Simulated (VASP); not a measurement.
Level of theory: PBE GGA with D3 dispersion (Becke-Johnson damping), VASP's PBE PAW potentials (set 64) (plane waves; VASP 6.6.1). For the first row: Numerical set-up: 520 eV cut-off, 8×8×8 Γ-centred mesh, Gaussian smearing of 0.050 eV, potentials Ca_sv Se.

```
system            energy (eV/atom)
----------------  ----------------
CaSe (rock salt)           -5.0953
Ca atom                    -0.0308
Se atom                    -0.8863
```

Atoms are spin-polarised in a large box without symmetry, with the spin fixed by Hund's rule, and may not be in the lowest state of each functional; no zero-point energy is added.

Task: What is the cohesive energy per atom of CaSe?

Result: The references average (1×(-0.0308) + 1×(-0.8863))/2 = -0.4586 eV, so the cohesive energy is -0.4586 − (-5.0953) = 4.637 eV/atom.
